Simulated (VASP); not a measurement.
# A VASP study of Gd (Gadolinium) (LDA + U): structure first, properties next

What structure does Gd (Gadolinium) take at this level, and what are its properties? The steps: magnetic order: ferromagnetic, magnetic order: antiferromagnetic within the cell, magnetic order: antiferromagnetic, q = (0, 0, 1/2), magnetic order: antiferromagnetic, q = (1/2, 1/2, 1/2), magnetic order: antiferromagnetic, q = (1/2, 1/2, 0), the orders side by side, full relaxation (LDA + U), second relaxation, single point with fields (LDA + U), bands along the symmetry lines (LDA + U), density of states (LDA + U), field gradients at the nuclei (LDA + U) and optical spectrum (LDA + U). The start is a cell from a database of measured crystal structures.

Main program and level: VASP 6.6.1; LDA, DFT+U (Gd f 5 eV), spin-polarised from a ferromagnetic start; plane waves and PAW (Gd), in the first sound run; inputs show where later runs differ.

## Step 1: The structure

Symmetry: P6_3/mmc, No. 194, hexagonal system. The conventional cell has a = 3.636 Å, b = 3.636 Å, c = 5.783 Å, α = 90.00°, β = 90.00°, γ = 120.00°. Gd has 12 Gd at 3.57 to 3.64 Å nearest.

## Step 2: Magnetic order: ferromagnetic

The properties of a magnet depend on its order, so a few collinear patterns are compared first on the cell as listed, beginning with all moments parallel. LDA, the lowest rung, knows the local density alone. A Hubbard U penalises fractional filling of the localised shell, which semilocal functionals favour.

The input, INCAR:

```
SYSTEM = Gd
PREC = Accurate
ENCUT = 450
EDIFF = 1E-06
NELM = 150
ISMEAR = 1
SIGMA = 0.2
LREAL = .FALSE.
ALGO = Normal
GGA = CA
NBANDS = 34
ISPIN = 2
MAGMOM = 7 7
LDAU = .TRUE.
LDAUTYPE = 2
LDAUL = 3
LDAUU = 5
LDAUJ = 0
LDAUPRINT = 1
LASPH = .TRUE.
LMAXMIX = 6
AMIX = 0.2
BMIX = 1E-04
AMIX_MAG = 0.8
BMIX_MAG = 1E-04
LORBIT = 11
LWAVE = .FALSE.
LCHARG = .FALSE.
KPAR = 4
ISIF = 2
```

The input, POSCAR:

```
Gd
1.0
    3.6360000000      0.0000000000      0.0000000000
   -1.8180000000      3.1488683682      0.0000000000
    0.0000000000      0.0000000000      5.7826000000
Gd
2
Direct
    0.3333333333      0.6666666667      0.2500000000
    0.6666666667      0.3333333333      0.7500000000
```

The input, KPOINTS:

```
Automatic mesh
0
Gamma
7 7 4
0 0 0
```

PAW data sets: Gd (PBE family, release 64).

Run with:

```
$ mpirun -np 4 vasp_std
```

The log of the run:

```text
[banner, memory and clock lines left out]
running    4 mpi-ranks, on    1 nodes
 distrk:  each k-point on    1 cores,    4 groups
 distr:  one band on    1 cores,    1 groups

 POSCAR found type information on POSCAR Gd
 POSCAR found :  1 types and       2 ions
|                                                                             |
|               ----> ADVICE to this user running VASP <----                  |
|                                                                             |
|     You enforced a specific xc type in the INCAR file but a different       |
|     [... a line on the potential file left out ...]
|     I HOPE YOU KNOW WHAT YOU ARE DOING!                                     |
|                                                                             |

 LDA part: xc-table for (Slater(with rela. corr.)+CA(PZ))
 , standard interpolation
 POSCAR, INCAR and KPOINTS ok, starting setup
 FFT: planning ... GRIDC
 FFT: planning ... GRID_SOFT
 FFT: planning ... GRID
 WAVECAR not read
 entering main loop
       N       E                     dE             d eps       ncg     rms          rms(c)
DAV:   1     0.258075575817E+03    0.25808E+03   -0.10561E+04  4632   0.461E+03
DAV:   2     0.431692914569E+02   -0.21491E+03   -0.18525E+03  4680   0.433E+02
DAV:   3    -0.441873944624E+01   -0.47588E+02   -0.46039E+02  5300   0.149E+02
DAV:   4    -0.123388382071E+02   -0.79201E+01   -0.78600E+01  6334   0.506E+01
DAV:   5    -0.132240124817E+02   -0.88517E+00   -0.88275E+00  6278   0.169E+01    0.535E+01
DAV:   6    -0.219474139830E+02   -0.87234E+01   -0.85554E+00  5324   0.859E+01    0.358E+01
DAV:   7    -0.226134811109E+02   -0.66607E+00   -0.17829E+00  5816   0.161E+01    0.431E+01
DAV:   8    -0.226372928735E+02   -0.23812E-01   -0.20935E-01  6200   0.231E+00    0.551E+01
DAV:   9    -0.226362296555E+02    0.10632E-02   -0.53058E-02  5070   0.248E+00    0.339E+01
DAV:  10    -0.226401682166E+02   -0.39386E-02   -0.39533E-02  5654   0.150E+00    0.623E+00
DAV:  11    -0.226425056173E+02   -0.23374E-02   -0.37905E-03  6004   0.393E-01    0.141E+00
DAV:  12    -0.226417826365E+02    0.72298E-03   -0.10558E-03  5150   0.407E-01    0.105E+00
DAV:  13    -0.226414647829E+02    0.31785E-03   -0.83124E-04  5798   0.270E-01    0.130E+00
DAV:  14    -0.226414210099E+02    0.43773E-04   -0.32816E-04  5914   0.746E-02    0.256E-01
DAV:  15    -0.226414071429E+02    0.13867E-04   -0.72141E-05  5332   0.117E-01    0.435E-02
DAV:  16    -0.226414055029E+02    0.16400E-05   -0.16181E-05  5982   0.385E-02    0.102E-01
DAV:  17    -0.226414054258E+02    0.77114E-07   -0.14444E-06  3606   0.850E-03
   1 F= -.22641405E+02 E0= -.22641602E+02  d E =0.589972E-03  mag=    15.4889
```

Run time: 25 s. Hardware: 4 MPI ranks of Intel Xeon 6975P-C (Granite Rapids), shared host; peak memory 0.81 GiB.

Lines that name or quote the potential files are left out of all logs, and their timing lines are given in words.

Parts of OUTCAR (step 2):

```text
ion  position               nearest neighbor table
   1  0.333  0.667  0.250-
   2  0.667  0.333  0.750-

  LATTYP: Found a hexagonal cell.
 ALAT       =     3.6360000000
 C/A-ratio  =     1.5903740374

 Subroutine GETGRP returns: Found 24 space group operations
 (whereof 12 operations were pure point group operations)

The static configuration has the point symmetry D_3d.
 The point group associated with its full space group is D_6h.

 Found     24 irreducible k-points:

   k-points           NKPTS =     24   k-points in BZ     NKDIM =     24   number of bands    NBANDS=     34

   dimension x,y,z NGX =    28 NGY =   28 NGZ =   40
   dimension x,y,z NGXF=    56 NGYF=   56 NGZF=   80

   ENCUT  =  450.0 eV  33.07 Ry    5.75 a.u.   6.29  6.29 10.00*2*pi/ulx,y,z

   NELECT =      36.0000    total number of electrons

 k-points in reciprocal lattice and weights: Automatic mesh
   0.00000000  0.00000000  0.00000000       0.005
   0.14285714 -0.00000000  0.00000000       0.031
   0.28571429  0.00000000  0.00000000       0.031
   0.42857143 -0.00000000  0.00000000       0.031
   0.14285714  0.14285714  0.00000000       0.031
   0.28571429  0.14285714  0.00000000       0.061
   0.42857143  0.14285714  0.00000000       0.031
   0.28571429  0.28571429  0.00000000       0.031
   0.00000000  0.00000000  0.25000000       0.010
[...]
0.42857143  0.14285714  0.50000000       0.031
   0.28571429  0.28571429  0.50000000       0.031

atom =   1  type =  1  l = 3

 onsite density matrix

spin component  1

  0.9901  0.0000  0.0000  0.0000 -0.0000  0.0000 -0.0000
  0.0000  0.9895 -0.0000 -0.0000 -0.0000  0.0000  0.0000
  0.0000 -0.0000  0.9891 -0.0000 -0.0000  0.0000  0.0000
  0.0000 -0.0000 -0.0000  0.9900  0.0000  0.0000 -0.0000
 -0.0000 -0.0000 -0.0000  0.0000  0.9891  0.0000  0.0000
  0.0000  0.0000  0.0000  0.0000  0.0000  0.9895 -0.0000
 -0.0000  0.0000  0.0000 -0.0000  0.0000 -0.0000  0.9891

spin component  2

  0.0014 -0.0000  0.0000  0.0000 -0.0000 -0.0000  0.0000
 -0.0000  0.0014 -0.0000  0.0000 -0.0000 -0.0000 -0.0000
  0.0000 -0.0000  0.0008  0.0000 -0.0000 -0.0000  0.0000
  0.0000  0.0000  0.0000  0.0009  0.0000  0.0000  0.0000
 -0.0000 -0.0000 -0.0000  0.0000  0.0008 -0.0000  0.0000
 -0.0000 -0.0000 -0.0000  0.0000 -0.0000  0.0014  0.0000
  0.0000 -0.0000  0.0000  0.0000  0.0000  0.0000  0.0007

 occupancies and eigenvectors

  o =  0.0007  v =  0.0000  0.0000  0.0000  0.0000  0.0000  0.0000  0.0000 -0.0000 -0.0000 -0.0000  0.0000 -0.0000  0.0000  1.0000      0.0000  0.0000  0.0000  0.0000  0.0000  0.0000  0.0000  0.0000  0.0000  0.0000  0.0000  0.0000  0.0000  0.0000
  o =  0.0008  v =  0.0000  0.0000  0.0000  0.0000  0.0000  0.0000  0.0000 -0.0000  0.0000  0.0004 -0.0000  1.0000 -0.0000  0.0000      0.0000  0.0000  0.0000  0.0000  0.0000  0.0000  0.0000  0.0000  0.0000  0.0000  0.0000  0.0000  0.0000  0.0000
  o =  0.0008  v =  0.0000  0.0000  0.0000  0.0000  0.0000  0.0000  0.0000 -0.0000  0.0000  1.0000 -0.0000 -0.0004  0.0000 -0.0000      0.0000  0.0000  0.0000  0.0000  0.0000  0.0000  0.0000  0.0000  0.0000  0.0000  0.0000  0.0000  0.0000  0.0000
  o =  0.0009  v =  0.0000  0.0000  0.0000  0.0000  0.0000  0.0000  0.0000  0.0000 -0.0000 -0.0000 -1.0000 -0.0000  0.0000  0.0000      0.0000  0.0000  0.0000  0.0000  0.0000  0.0000  0.0000  0.0000  0.0000  0.0000  0.0000  0.0000  0.0000  0.0000
  o =  0.0014  v =  0.0000  0.0000  0.0000  0.0000  0.0000  0.0000  0.0000  0.0000  0.9640 -0.0000  0.0000  0.0000  0.2659  0.0000      0.0000  0.0000  0.0000  0.0000  0.0000  0.0000  0.0000  0.0000  0.0000  0.0000  0.0000  0.0000  0.0000  0.0000
  o =  0.0014  v =  0.0000  0.0000  0.0000  0.0000  0.0000  0.0000  0.0000 -0.0000  0.2659 -0.0000 -0.0000 -0.0000 -0.9640  0.0000      0.0000  0.0000  0.0000  0.0000  0.0000  0.0000  0.0000  0.0000  0.0000  0.0000  0.0000  0.0000  0.0000  0.0000
  o =  0.0014  v =  0.0000  0.0000  0.0000  0.0000  0.0000  0.0000  0.0000 -1.0000  0.0000 -0.0000 -0.0000  0.0000  0.0000 -0.0000      0.0000  0.0000  0.0000  0.0000  0.0000  0.0000  0.0000  0.0000  0.0000  0.0000  0.0000  0.0000  0.0000  0.0000
  o =  0.9891  v =  0.0000  0.0000 -0.0000 -0.0000 -0.0000  0.0000  1.0000  0.0000  0.0000  0.0000  0.0000  0.0000  0.0000  0.0000      0.0000  0.0000  0.0000  0.0000  0.0000  0.0000  0.0000  0.0000  0.0000  0.0000  0.0000  0.0000  0.0000  0.0000
  o =  0.9891  v =  0.0000  0.0000 -0.0000 -0.0000 -1.0000 -0.0000 -0.0000  0.0000  0.0000  0.0000  0.0000  0.0000  0.0000  0.0000      0.0000  0.0000  0.0000  0.0000  0.0000  0.0000  0.0000  0.0000  0.0000  0.0000  0.0000  0.0000  0.0000  0.0000
  o =  0.9891  v = -0.0000  0.0000  1.0000  0.0000 -0.0000 -0.0000 -0.0000  0.0000  0.0000  0.0000  0.0000  0.0000  0.0000  0.0000      0.0000  0.0000  0.0000  0.0000  0.0000  0.0000  0.0000  0.0000  0.0000  0.0000  0.0000  0.0000  0.0000  0.0000
  o =  0.9895  v =  0.0000 -0.9640  0.0000  0.0000 -0.0000 -0.2660  0.0000  0.0000  0.0000  0.0000  0.0000  0.0000  0.0000  0.0000      0.0000  0.0000  0.0000  0.0000  0.0000  0.0000  0.0000  0.0000  0.0000  0.0000  0.0000  0.0000  0.0000  0.0000
  o =  0.9895  v =  0.0000  0.2660 -0.0000  0.0000  0.0000 -0.9640  0.0000  0.0000  0.0000  0.0000  0.0000  0.0000  0.0000  0.0000      0.0000  0.0000  0.0000  0.0000  0.0000  0.0000  0.0000  0.0000  0.0000  0.0000  0.0000  0.0000  0.0000  0.0000
  o =  0.9900  v = -0.0000 -0.0000 -0.0000  1.0000 -0.0000  0.0000  0.0000  0.0000  0.0000  0.0000  0.0000  0.0000  0.0000  0.0000      0.0000  0.0000  0.0000  0.0000  0.0000  0.0000  0.0000  0.0000  0.0000  0.0000  0.0000  0.0000  0.0000  0.0000
  o =  0.9901  v =  1.0000  0.0000  0.0000  0.0000 -0.0000  0.0000 -0.0000  0.0000  0.0000  0.0000  0.0000  0.0000  0.0000  0.0000      0.0000  0.0000  0.0000  0.0000  0.0000  0.0000  0.0000  0.0000  0.0000  0.0000  0.0000  0.0000  0.0000  0.0000

atom =   2  type =  1  l = 3

 onsite density matrix

spin component  1

  0.9901  0.0000  0.0000  0.0000 -0.0000  0.0000  0.0000
  0.0000  0.9895 -0.0000 -0.0000  0.0000  0.0000  0.0000
  0.0000 -0.0000  0.9891 -0.0000 -0.0000 -0.0000  0.0000
  0.0000 -0.0000 -0.0000  0.9900  0.0000  0.0000 -0.0000
 -0.0000  0.0000 -0.0000  0.0000  0.9891  0.0000  0.0000
  0.0000  0.0000 -0.0000  0.0000  0.0000  0.9895  0.0000
  0.0000  0.0000  0.0000 -0.0000  0.0000  0.0000  0.9891

spin component  2

  0.0014  0.0000  0.0000  0.0000 -0.0000  0.0000 -0.0000
  0.0000  0.0014 -0.0000  0.0000  0.0000 -0.0000 -0.0000
  0.0000 -0.0000  0.0008 -0.0000 -0.0000  0.0000  0.0000
  0.0000  0.0000 -0.0000  0.0009 -0.0000  0.0000  0.0000
 -0.0000  0.0000 -0.0000 -0.0000  0.0008  0.0000  0.0000
  0.0000 -0.0000  0.0000  0.0000  0.0000  0.0014 -0.0000
[...]
o =  0.0008  v =  0.0000  0.0000  0.0000  0.0000  0.0000  0.0000  0.0000 -0.0000 -0.0000  0.0004 -0.0000  1.0000 -0.0000  0.0000      0.0000  0.0000  0.0000  0.0000  0.0000  0.0000  0.0000  0.0000  0.0000  0.0000  0.0000  0.0000  0.0000  0.0000
  o =  0.0008  v =  0.0000  0.0000  0.0000  0.0000  0.0000  0.0000  0.0000  0.0000 -0.0000 -1.0000 -0.0000  0.0004  0.0000  0.0000      0.0000  0.0000  0.0000  0.0000  0.0000  0.0000  0.0000  0.0000  0.0000  0.0000  0.0000  0.0000  0.0000  0.0000
  o =  0.0009  v =  0.0000  0.0000  0.0000  0.0000  0.0000  0.0000  0.0000 -0.0000 -0.0000 -0.0000  1.0000  0.0000 -0.0000 -0.0000      0.0000  0.0000  0.0000  0.0000  0.0000  0.0000  0.0000  0.0000  0.0000  0.0000  0.0000  0.0000  0.0000  0.0000
  o =  0.0014  v =  0.0000  0.0000  0.0000  0.0000  0.0000  0.0000  0.0000 -0.0000  0.0075 -0.0000  0.0000 -0.0000  1.0000  0.0000      0.0000  0.0000  0.0000  0.0000  0.0000  0.0000  0.0000  0.0000  0.0000  0.0000  0.0000  0.0000  0.0000  0.0000
  o =  0.0014  v =  0.0000  0.0000  0.0000  0.0000  0.0000  0.0000  0.0000  0.0000 -1.0000  0.0000  0.0000 -0.0000  0.0075  0.0000      0.0000  0.0000  0.0000  0.0000  0.0000  0.0000  0.0000  0.0000  0.0000  0.0000  0.0000  0.0000  0.0000  0.0000
  o =  0.0014  v =  0.0000  0.0000  0.0000  0.0000  0.0000  0.0000  0.0000 -1.0000 -0.0000 -0.0000 -0.0000  0.0000 -0.0000  0.0000      0.0000  0.0000  0.0000  0.0000  0.0000  0.0000  0.0000  0.0000  0.0000  0.0000  0.0000  0.0000  0.0000  0.0000
  o =  0.9891  v =  0.0000 -0.0000  0.0000  0.0000  0.0000  0.0000 -1.0000  0.0000  0.0000  0.0000  0.0000  0.0000  0.0000  0.0000      0.0000  0.0000  0.0000  0.0000  0.0000  0.0000  0.0000  0.0000  0.0000  0.0000  0.0000  0.0000  0.0000  0.0000
  o =  0.9891  v =  0.0000  0.0000 -0.0000 -0.0000 -1.0000 -0.0000 -0.0000  0.0000  0.0000  0.0000  0.0000  0.0000  0.0000  0.0000      0.0000  0.0000  0.0000  0.0000  0.0000  0.0000  0.0000  0.0000  0.0000  0.0000  0.0000  0.0000  0.0000  0.0000
  o =  0.9891  v = -0.0000 -0.0000  1.0000 -0.0000 -0.0000  0.0000 -0.0000  0.0000  0.0000  0.0000  0.0000  0.0000  0.0000  0.0000      0.0000  0.0000  0.0000  0.0000  0.0000  0.0000  0.0000  0.0000  0.0000  0.0000  0.0000  0.0000  0.0000  0.0000
  o =  0.9895  v = -0.0000  0.9989  0.0000 -0.0000  0.0000  0.0468 -0.0000  0.0000  0.0000  0.0000  0.0000  0.0000  0.0000  0.0000      0.0000  0.0000  0.0000  0.0000  0.0000  0.0000  0.0000  0.0000  0.0000  0.0000  0.0000  0.0000  0.0000  0.0000
  o =  0.9895  v =  0.0000  0.0468  0.0000  0.0000  0.0000 -0.9989 -0.0000  0.0000  0.0000  0.0000  0.0000  0.0000  0.0000  0.0000      0.0000  0.0000  0.0000  0.0000  0.0000  0.0000  0.0000  0.0000  0.0000  0.0000  0.0000  0.0000  0.0000  0.0000
  o =  0.9900  v = -0.0000 -0.0000  0.0000  1.0000 -0.0000  0.0000  0.0000  0.0000  0.0000  0.0000  0.0000  0.0000  0.0000  0.0000      0.0000  0.0000  0.0000  0.0000  0.0000  0.0000  0.0000  0.0000  0.0000  0.0000  0.0000  0.0000  0.0000  0.0000
  o =  0.9901  v =  1.0000  0.0000  0.0000  0.0000 -0.0000  0.0000  0.0000  0.0000  0.0000  0.0000  0.0000  0.0000  0.0000  0.0000      0.0000  0.0000  0.0000  0.0000  0.0000  0.0000  0.0000  0.0000  0.0000  0.0000  0.0000  0.0000  0.0000  0.0000

 average (electrostatic) potential at core
       1 -43.1221       2 -43.1221

 E-fermi :   2.7369

 spin component 1
 k-point     1 :       0.0000    0.0000    0.0000
  band No.  band energies     occupation
    ...
     20      -4.7349      1.00000
     21      -4.7117      1.00000
     22      -4.7071      1.00000
     23      -2.3134      1.00000
     24       0.2449      1.00000
     25       3.8312     -0.00000
     26       3.9349     -0.00000
     27       3.9349     -0.00000
     28       4.1080     -0.00000
     29       4.5576     -0.00000
    ...

 k-point     2 :       0.1429   -0.0000    0.0000
  band No.  band energies     occupation
    ...
     20      -4.7408      1.00000
     21      -4.7250      1.00000
     22      -4.7180      1.00000
     23      -1.8453      1.00000
     24       0.6893      1.00000
     25       3.1789     -0.00383
     26       3.1861     -0.00333
     27       4.1113     -0.00000
     28       4.3991     -0.00000
     29       4.6611     -0.00000
    ...

 k-point     3 :       0.2857    0.0000    0.0000
  band No.  band energies     occupation
    ...
     22      -4.7197      1.00000
     23      -0.6806      1.00000
     24       1.3036      1.00000
     25       2.1029      1.00004
     26       2.6221      0.90798
     27       3.6860     -0.00000
     28       4.0951     -0.00000
     29       4.1242     -0.00000
     30       5.6980     -0.00000
     31       5.7335     -0.00000
    ...

 k-point     4 :       0.4286   -0.0000    0.0000
  band No.  band energies     occupation
    ...
     22      -4.7174      1.00000
     23       0.4045      1.00000
     24       1.0256      1.00000
     25       1.4413      1.00000
     26       2.6311      0.88556
     27       3.7118     -0.00000
     28       3.8100     -0.00000
     29       4.2803     -0.00000
     30       7.3502      0.00000
     31       7.4677      0.00000
    ...

 k-point     5 :       0.1429    0.1429    0.0000
  band No.  band energies     occupation
    ...
     22      -4.7294      1.00000
     23      -1.0071      1.00000
     24       1.3730      1.00000
     25       2.4166      1.02301
     26       2.5159      1.03286
     27       3.7068     -0.00000
     28       3.8906     -0.00000
     29       4.5730     -0.00000
     30       5.1126     -0.00000
     31       5.3690     -0.00000
    ...

 k-point     6 :       0.2857    0.1429    0.0000
  band No.  band energies     occupation
    ...
     22      -4.7293      1.00000
     23       0.2558      1.00000
     24       1.5455      1.00000
     25       1.6814      1.00000
     26       2.3285      1.00697
     27       3.4658     -0.00000
     28       3.9282     -0.00000
     29       4.0537     -0.00000
     30       6.0436     -0.00000
     31       6.8386      0.00000
    ...

  Total       -1.5817323     -1.5817323     -1.5897133      0.0000000      0.0000000      0.0000000
  in kB      -38.2773646    -38.2773646    -38.4705015      0.0000000      0.0000000      0.0000000
  external PRESSURE =     -38.3417436 kB  Pullay stress =       0.0000000 kB

  energy-cutoff  :      450.00
  volume of cell :       66.21
      direct lattice vectors                 reciprocal lattice vectors
     3.636000000  0.000000000  0.000000000     0.275027503  0.158787203  0.000000000
    -1.818000000  3.148868368  0.000000000     0.000000000  0.317574405  0.000000000
     0.000000000  0.000000000  5.782600000     0.000000000  0.000000000  0.172932591

 POSITION                                       TOTAL-FORCE (eV/Angst)
 -----------------------------------------------------------------------------------
     -0.00000      2.09925      1.44565        -0.000000      0.000000      0.000000
      1.81800      1.04962      4.33695         0.000000     -0.000000      0.000000
 -----------------------------------------------------------------------------------
    total drift:                                0.000000     -0.000000      0.000000

  FREE ENERGIE OF THE ION-ELECTRON SYSTEM (eV)
  ---------------------------------------------------
  free  energy   TOTEN  =       -22.6414054258 eV

  energy  without entropy=      -22.6419953980  energy(sigma->0) =      -22.64160208

 total charge
# of ion       s       p       d       f       tot
--------------------------------------------------
    1        2.073   5.531   0.617   6.929  15.150
    2        2.073   5.531   0.617   6.929  15.150
--------------------------------------------------
tot          4.147  11.062   1.234  13.857  30.300

 magnetization (x)
# of ion       s       p       d       f       tot
--------------------------------------------------
    1        0.005  -0.033   0.239   6.914   7.124
    2        0.005  -0.033   0.239   6.914   7.124
--------------------------------------------------
tot          0.010  -0.067   0.478  13.827  14.249

[... 6 further parts left out ...]
```

The k-mesh is coarse for a metal. The PAW data sets were made with PBE, a small mismatch for LDA. At this level the cell is under a tension of 3.8 GPa, so at these settings it is away from equilibrium.

Numbers from this step:

```
SCF cycles                                        : 17
electrons                                         : 36
bands                                             : 34
irreducible k-points                              : 24
symmetry operations                               : 24
free energy (TOTEN)                               : -22.64 eV
energy at zero smearing                           : -22.64 eV
Fermi energy                                      : 2.737 eV
pressure                                          : -3.834 GPa
moment of the cell, from the last line of the log : 15.49 μB
metallic                                          : yes
```

Spin moment in the PAW sphere by atom:

| atom | spin moment in the PAW sphere (μB) |
| --- | --- |
| Gd1 | 7.12 |
| Gd2 | 7.12 |

The run ends ferromagnetic with a largest moment of 7.12 μB, and the mesh shows no gap.

[end of part 1 of 12]

[Lines on the potential files, build, host, timing and source positions are cut from VASP's logs without a mark.]

[Logs are printed without paths, hosts, clocks, repeated set-up lines and the standing remarks that a program may print on its own settings, such as how far it seeks lower states.]

[Hosts, paths, dates, database ids (printed as entryN), source tags and the programs' standing remarks are cut or masked in the printed files.]

[A measured line is paired with the nearest computed mode of its activity, which favours agreement.]

[In band tables of VASP the shares of atoms and orbitals are scaled to a sum of 1 inside the atoms' spheres.]
